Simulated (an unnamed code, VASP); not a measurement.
## Cross-check of AlN between VASP and the unnamed code

Aim: how closely do two programs agree when they are given the same cell, functional and k mesh? The cell is taken from a series of runs on this material, whose earlier steps may have relaxed, scaled, displaced or heated it; both programs get it as it stands.

Program: the unnamed code. Level of theory: plane waves, with VASP 6.6.1 beside it; HSE06. Results are calculated unless marked as measured.

## (1) The starting structure

It takes space group R3m (No. 160, trigonal). Conventional cell: a = 3.033 Å, b = 3.033 Å, c = 7.639 Å, α = 90.00°, β = 90.00°, γ = 120.00°. Nearest to Al lie 4 N at 1.87 to 1.89 Å. Nearest to N lie 4 Al at 1.87 to 1.89 Å. Farther neighbours and most contacts between anions are not listed.

Coordinates:

```xyz
6
Lattice="3.0333 0.0000 0.0000 -1.5166 2.6269 0.0000 0.0000 0.0000 7.6385" Properties=species:S:1:pos:R:3 pbc="T T T"
Al    0.0000    0.0000    7.6280
Al    0.0000    1.7513    2.5356
Al    1.5166    0.8756    5.0818
N     0.0000    0.0000    5.7394
N     0.0000    1.7513    0.6471
N     1.5166    0.8756    3.1932
```

## (2) VASP: single point, HSE06

With cell and atoms fixed, the geometry can't cause a difference; cores, projectors, grids and the points listed under the comparison can.

Lines of VASP's logs that name or quote its potential files are left out.

The run reads the wave functions of an earlier VASP run, which isn't shown here.

File INCAR:

```
SYSTEM = AlN
PREC = Accurate
ENCUT = 520
EDIFF = 1E-06
NELM = 100
ISMEAR = -1
SIGMA = 0.02
LREAL = .FALSE.
ALGO = Normal
LHFCALC = .TRUE.
AEXX = 0.25
GGA = PE
HFSCREEN = 0.208
LASPH = .TRUE.
NBANDS = 18
PRECFOCK = Fast
LORBIT = 11
LWAVE = .FALSE.
LCHARG = .FALSE.
KPAR = 8
ISIF = 2
```

File POSCAR:

```
AlN
1.0
    3.0332940400      0.0000000000      0.0000000000
   -1.5166470200      2.6269096958      0.0000000000
    0.0000000000      0.0000000000      7.6385025186
Al N
3 3
Direct
    0.0000000000      0.0000000000      0.9986230907
    0.3333333333      0.6666666667      0.3319564240
    0.6666666667      0.3333333333      0.6652897573
    0.0000000000      0.0000000000      0.7513769093
    0.3333333333      0.6666666667      0.0847102427
    0.6666666667      0.3333333333      0.4180435760
```

File KPOINTS:

```
Automatic mesh
0
Gamma
7 7 3
0 0 0
```

Potentials, in the order of the species: Al and N (PBE family, release 64).

Run with:

```bash
$ mpirun -np 8 vasp_std
```

Numbers of over 12 decimals in the logs are rounded to 6 here.

The program printed:

```text
[banner, memory and clock lines left out]
running    8 mpi-ranks, on    1 nodes
 distrk:  each k-point on    1 cores,    8 groups
 distr:  one band on    1 cores,    1 groups

 POSCAR found type information on POSCAR AlN
 POSCAR found :  2 types and       6 ions
|                                                                             |
|           W    W    AA    RRRRR   N    N  II  N    N   GGGG   !!!           |
|           W    W   A  A   R    R  NN   N  II  NN   N  G    G  !!!           |
|           W    W  A    A  R    R  N N  N  II  N N  N  G       !!!           |
|           W WW W  AAAAAA  RRRRR   N  N N  II  N  N N  G  GGG   !            |
|           WW  WW  A    A  R   R   N   NN  II  N   NN  G    G                |
|           W    W  A    A  R    R  N    N  II  N    N   GGGG   !!!           |
|                                                                             |
|     For optimal performance we recommend to set                             |
|       NCORE = 2 up to number-of-cores-per-socket                            |
|     NCORE specifies how many cores store one orbital (NPAR=cpu/NCORE).      |
|     This setting can greatly improve the performance of VASP for DFT.       |
|     The default, NCORE=1 might be grossly inefficient on modern             |
|     multi-core architectures or massively parallel machines. Do your        |
|     Unfortunately you need to use the default for GW and RPA                |
|     calculations (for HF NCORE is supported but not extensively tested      |
|     yet).                                                                   |
|                                                                             |

 LDA part: xc-table for (Slater+PW92), standard interpolation
 found WAVECAR, reading the header
 POSCAR, INCAR and KPOINTS ok, starting setup
 FFT: planning ... GRIDC
 FFT: planning ... GRID_SOFT
 FFT: planning ... GRID
 reading WAVECAR
 the WAVECAR file was read successfully
 initial charge from wavefunction
 entering main loop
       N       E                     dE             d eps       ncg     rms          rms(c)
DAV:   1    -0.521164337432E+02   -0.52116E+02   -0.14594E+00  1004   0.790E+00    0.157E+01
DAV:   2    -0.521252041761E+02   -0.87704E-02   -0.21599E-02   908   0.108E+00    0.102E+01
DAV:   3    -0.521233713984E+02    0.18328E-02   -0.48175E-04   914   0.187E-01    0.610E+00
DAV:   4    -0.521226970078E+02    0.67439E-03   -0.25715E-04   946   0.999E-02    0.358E+00
DAV:   5    -0.521224872797E+02    0.20973E-03   -0.64686E-05   916   0.555E-02    0.208E+00
DAV:   6    -0.521224149313E+02    0.72348E-04   -0.17494E-05   978   0.348E-02    0.119E+00
DAV:   7    -0.521223903510E+02    0.24580E-04   -0.62790E-06   916   0.220E-02    0.686E-01
DAV:   8    -0.521223827500E+02    0.76010E-05   -0.18944E-06   644   0.127E-02    0.403E-01
DAV:   9    -0.521223803486E+02    0.24014E-05   -0.10599E-06   416   0.892E-03    0.230E-01
DAV:  10    -0.521223799231E+02    0.42550E-06   -0.36207E-07   438   0.516E-03
   1 F= -.52122380E+02 E0= -.52122380E+02  d E =-.551559E-11
```

Hardware: 8 MPI ranks of AMD EPYC 7R43 (Zen 3), shared host.

OUTCAR, selected parts (step 2):

```text
ion  position               nearest neighbor table
   1  0.000  0.000  0.999-   5 1.87   5 1.87   5 1.87   4 1.89   2 3.09   2 3.09   2 3.09   3 3.09
                             3 3.09   3 3.09
   2  0.333  0.667  0.332-   6 1.87   6 1.87   6 1.87   5 1.89   1 3.09   3 3.09   3 3.09   1 3.09
                             1 3.09   3 3.09
   3  0.667  0.333  0.665-   4 1.87   4 1.87   4 1.87   6 1.89   2 3.09   2 3.09   2 3.09   1 3.09
                             1 3.09   1 3.09
   4  0.000  0.000  0.751-   3 1.87   3 1.87   3 1.87   1 1.89
   5  0.333  0.667  0.085-   1 1.87   1 1.87   1 1.87   2 1.89
   6  0.667  0.333  0.418-   2 1.87   2 1.87   2 1.87   3 1.89

  LATTYP: Found a hexagonal cell.
 ALAT       =     3.0332940400
 C/A-ratio  =     2.5182202641

 Subroutine GETGRP returns: Found  6 space group operations
 (whereof  6 operations were pure point group operations)

The static configuration has the point symmetry C_3v.

 Found     20 irreducible k-points:

   k-points           NKPTS =     20   k-points in BZ     NKDIM =    147   number of bands    NBANDS=     18

   dimension x,y,z NGX =    24 NGY =   24 NGZ =   60
   dimension x,y,z NGXF=    48 NGYF=   48 NGZF=  120

   ENCUT  =  520.0 eV  38.22 Ry    6.18 a.u.   5.64  5.64 14.20*2*pi/ulx,y,z

   NELECT =      24.0000    total number of electrons

 k-points in reciprocal lattice and weights: Automatic mesh
   0.00000000  0.00000000  0.00000000       0.007
   0.14285714 -0.00000000  0.00000000       0.041
   0.28571429  0.00000000  0.00000000       0.041
   0.42857143  0.00000000  0.00000000       0.041
   0.14285714  0.14285714  0.00000000       0.041
   0.28571429  0.14285714  0.00000000       0.082
   0.42857143  0.14285714  0.00000000       0.041
   0.28571429  0.28571429  0.00000000       0.041
   0.00000000  0.00000000  0.33333333       0.014
[...]
0.42857143  0.14285714  0.33333333       0.082
   0.28571429  0.28571429  0.33333333       0.082

  exchange ACFDT corr.  =         0.00000000  see jH, gK, PRB 81, 115126

 average (electrostatic) potential at core
       1 -67.3008       2 -67.3008       3 -67.3008       4 -54.5837       5 -54.5837
       6 -54.5837

 E-fermi :   5.8147

 k-point     1 :       0.0000    0.0000    0.0000
  band No.  band energies     occupation
    ...
      8       5.0113      2.00000
      9       5.0113      2.00000
     10       5.1210      2.00000
     11       5.3801      2.00000
     12       5.3802      2.00000
     13      11.0746      0.00000
     14      14.2511      0.00000
     15      14.2511      0.00000
     16      17.5514      0.00000
     17      17.5514      0.00000
    ...

 k-point     2 :       0.1429   -0.0000    0.0000
  band No.  band energies     occupation
    ...
      8       4.2945      2.00000
      9       4.5340      2.00000
     10       5.0251      2.00000
     11       5.0475      2.00000
     12       5.1733      2.00000
     13      12.1464      0.00000
     14      14.1229      0.00000
     15      14.9175      0.00000
     16      16.6832      0.00000
     17      17.0114      0.00000
    ...

 k-point     3 :       0.2857    0.0000    0.0000
  band No.  band energies     occupation
    ...
      8       3.0709      2.00000
      9       3.9099      2.00000
     10       4.7064      2.00000
     11       4.7243      2.00000
     12       4.7487      2.00000
     13      11.9088      0.00000
     14      13.6230      0.00000
     15      14.6023      0.00000
     16      16.5391      0.00000
     17      16.7778      0.00000
    ...

  Total        3.4639796      3.4639796     -0.8168234     -0.0000000      0.0000000      0.0000000
  in kB       91.1838705     91.1838705    -21.5016041     -0.0000000      0.0000000      0.0000000
  external PRESSURE =      53.6220456 kB  Pullay stress =       0.0000000 kB

  energy-cutoff  :      520.00
  volume of cell :       60.87
      direct lattice vectors                 reciprocal lattice vectors
     3.033294040  0.000000000  0.000000000     0.329674600  0.190337719  0.000000000
    -1.516647020  2.626909696  0.000000000     0.000000000  0.380675438  0.000000000
     0.000000000  0.000000000  7.638502519     0.000000000  0.000000000  0.130915713

 POSITION                                       TOTAL-FORCE (eV/Angst)
 -----------------------------------------------------------------------------------
      0.00000      0.00000      7.62798         0.000000     -0.000000      0.024486
     -0.00000      1.75127      2.53565         0.000000     -0.000000      0.024486
      1.51665      0.87564      5.08182         0.000000     -0.000000      0.024486
      0.00000      0.00000      5.73939        -0.000000      0.000000     -0.024486
     -0.00000      1.75127      0.64706        -0.000000      0.000000     -0.024486
      1.51665      0.87564      3.19323         0.000000      0.000000     -0.024486
 -----------------------------------------------------------------------------------
    total drift:                               -0.000002     -0.000002     -0.000808

  FREE ENERGIE OF THE ION-ELECTRON SYSTEM (eV)
  ---------------------------------------------------
  free  energy   TOTEN  =       -52.1223799231 eV

  energy  without entropy=      -52.1223799231  energy(sigma->0) =      -52.12237992

 total charge
# of ion       s       p       d       tot
------------------------------------------
    1        0.428   0.477   0.000   0.905
    2        0.428   0.477   0.000   0.905
    3        0.428   0.477   0.000   0.905
    4        1.225   2.671   0.000   3.896
    5        1.225   2.671   0.000   3.896
    6        1.225   2.671   0.000   3.896
--------------------------------------------------
tot          4.960   9.444   0.000  14.404

[... 3 further parts left out ...]
```

The run ends at a pressure of 5.36 GPa, with forces up to 0.024 eV/Å.

(Part 1 of 2 ends here.)

[Lines on the potential files, build, host, timing and source positions are cut from VASP's logs without a mark.]

[Logs are printed without paths, hosts, clocks, repeated set-up lines and the standing remarks that a program may print on its own settings, such as how far it seeks lower states.]

[Hosts, paths, dates, database ids (printed as entryN), source tags and the programs' standing remarks are cut or masked in the printed files.]

[VASP runs that did not converge can be left out without a line of their own.]
